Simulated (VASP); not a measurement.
All values below come from PBEsol GGA, VASP's PBE PAW potentials (set 64) (plane waves; VASP 6.6.1).

A VASP calculation is set up with these files.

### KPOINTS_OPT
```
k-points along high-symmetry lines
16
Line-mode
Reciprocal
  0.000000   0.000000   0.000000 ! GAMMA
  0.500000   0.000000   0.500000 ! X

  0.500000   0.000000   0.500000 ! X
  0.625000   0.250000   0.625000 ! U

  0.375000   0.375000   0.750000 ! K
  0.000000   0.000000   0.000000 ! GAMMA

  0.000000   0.000000   0.000000 ! GAMMA
  0.500000   0.500000   0.500000 ! L

  0.500000   0.500000   0.500000 ! L
  0.500000   0.250000   0.750000 ! W

  0.500000   0.250000   0.750000 ! W
  0.500000   0.000000   0.500000 ! X
```

**KPOINTS**
```
Automatic mesh
0
gamma
 8 8 8
0 0 0
```

**POSCAR**
```
PbSe
1.0
  0.0000000000   3.0191291234   3.0191291234
  3.0191291234   0.0000000000   3.0191291234
  3.0191291234   3.0191291234   0.0000000000
Pb Se
1 1
Cart
  0.0000000000   0.0000000000   0.0000000000
  3.0191291234   3.0191291234   3.0191291234
```

**INCAR**
```
ALGO=Normal   # blocked Davidson
EDIFF=1E-7
LREAL=.False.   # projection in real space or not
PREC=Accurate
LWAVE=.True.
LORBIT=11   # lm-projected
ISMEAR=0
ENCUT=400   # plane-wave cut-off (eV)
LMAXMIX=4   # l cut-off of mixed one-centre charges
LCHARG=.False.
NELM=100   # most electronic steps
SIGMA=0.05   # width (eV)
LASPH=.True.   # aspherical one-centre terms
SYSTEM=PbSe
ISIF=2   # forces and stress, cell fixed
GGA=PS
```

POTCAR, in this order: Pb_d Se (PBE.64 set). Program: vasp_std.

Output of the run:

### OSZICAR
```
       N       E                     dE             d eps       ncg     rms          rms(c)
DAV:   1     0.144894350794E+03    0.14489E+03   -0.84653E+03   812   0.120E+03
DAV:   2     0.204627010085E+01   -0.14285E+03   -0.14026E+03   860   0.319E+02
DAV:   3    -0.891643216943E+01   -0.10963E+02   -0.10744E+02  1052   0.967E+01
DAV:   4    -0.914254976792E+01   -0.22612E+00   -0.22604E+00   900   0.167E+01
DAV:   5    -0.914957063802E+01   -0.70209E-02   -0.70208E-02  1096   0.286E+00    0.277E+00
DAV:   6    -0.891403986863E+01    0.23553E+00   -0.60280E-01  1198   0.693E+00    0.162E+00
DAV:   7    -0.890655327371E+01    0.74866E-02   -0.10370E-01   944   0.195E+00    0.830E-01
DAV:   8    -0.890714352613E+01   -0.59025E-03   -0.10608E-02   986   0.135E+00    0.115E-01
DAV:   9    -0.890679317448E+01    0.35035E-03   -0.24390E-03  1208   0.559E-01    0.422E-02
DAV:  10    -0.890680892504E+01   -0.15751E-04   -0.15222E-04   896   0.862E-02    0.152E-02
DAV:  11    -0.890680848719E+01    0.43784E-06   -0.26442E-05  1030   0.596E-02    0.520E-03
DAV:  12    -0.890680835007E+01    0.13713E-06   -0.25772E-06  1120   0.225E-02    0.142E-03
DAV:  13    -0.890680840058E+01   -0.50512E-07   -0.11283E-07   572   0.507E-03
   1 F= -.89068084E+01 E0= -.89066502E+01  d E =-.316483E-03
       N       E                     dE             ncg
       N       E                     dE             ncg
       N       E                     dE             ncg
       N       E                     dE             ncg
```

**OUTCAR**
```
------------------------ aborting loop because EDIFF is reached ----------------------------------------
  FORCE on cell =-STRESS in cart. coord.  units (eV):
  Direction    XX          YY          ZZ          XY          YZ          ZX
  --------------------------------------------------------------------------------------
  Total        0.6149503      0.6149503      0.6149503     -0.0000000     -0.0000000      0.0000000
  in kB       17.9009291     17.9009291     17.9009291     -0.0000000     -0.0000000      0.0000000
  external PRESSURE =      17.9009291 kB  Pullay stress =       0.0000000 kB
  volume of cell :       55.04
      direct lattice vectors                 reciprocal lattice vectors
     0.000000000  3.019129123  3.019129123    -0.165610671  0.165610671  0.165610671
     3.019129123  0.000000000  3.019129123     0.165610671 -0.165610671  0.165610671
     3.019129123  3.019129123  0.000000000     0.165610671  0.165610671 -0.165610671
  FREE ENERGIE OF THE ION-ELECTRON SYSTEM (eV)
  ---------------------------------------------------
  free  energy   TOTEN  =        -8.9068084006 eV

  energy  without entropy=       -8.9064919180  energy(sigma->0) =       -8.90665016

 total charge

# of ion       s       p       d       tot
------------------------------------------
    1        1.462   0.567   9.842  11.870
    2        1.471   2.325   0.021   3.817
--------------------------------------------------
tot          2.933   2.892   9.862  15.687
```
(Selected blocks of OUTCAR.)

### OUTCAR
```
 val. band max:        5.4671302032   @ k =   0.5000   0.0000   0.0000

 cond. band min:       5.5246855650   @ k =   0.5000   0.0000   0.0000


 Fermi energy:         5.4959078844

 k-point     1 :       0.0000    0.0000    0.0000
  band No.  band energies     occupation
      1     -11.3932      2.00000
      2     -11.3932      2.00000
      3     -11.3924      2.00000
      4     -11.3924      2.00000
      5     -11.3924      2.00000
      6      -8.5383      2.00000
      7      -0.8367      2.00000
      8       3.3667      2.00000
      9       3.3667      2.00000
     10       3.3667      2.00000
     11      10.1945      0.00000
     12      10.1945      0.00000
     13      10.1945      0.00000
     14      11.7859      0.00000

 k-point     2 :       0.1250    0.0000    0.0000
  band No.  band energies     occupation
      1     -11.3975      2.00000
      2     -11.3975      2.00000
      3     -11.3919      2.00000
      4     -11.3868      2.00000
      5     -11.3868      2.00000
      6      -8.4101      2.00000
      7      -1.2928      2.00000
      8       3.4108      2.00000
      9       3.4108      2.00000
     10       3.6904      2.00000
     11       9.0502      0.00000
     12       9.4599      0.00000
     13       9.4599      0.00000
     14      11.5811      0.00000

 k-point     3 :       0.2500    0.0000    0.0000
  band No.  band energies     occupation
      1     -11.4082      2.00000
      2     -11.4082      2.00000
      3     -11.3909      2.00000
      4     -11.3727      2.00000
      5     -11.3727      2.00000
      6      -8.0557      2.00000
      7      -2.2735      2.00000
      8       3.5404      2.00000
      9       3.5404      2.00000
     10       4.3067      2.00000
     11       7.5093      0.00000
     12       8.2696      0.00000
     13       8.2696      0.00000
     14      11.7780      0.00000

 k-point     4 :       0.3750    0.0000    0.0000
  band No.  band energies     occupation
...
```

Unless said otherwise, spin-orbit coupling is left out, though it shifts the bands of the heavy elements here.

The compound is PbSe in the rock salt structure. This cell is one point of a volume scan, at 0.97 of the reference volume.
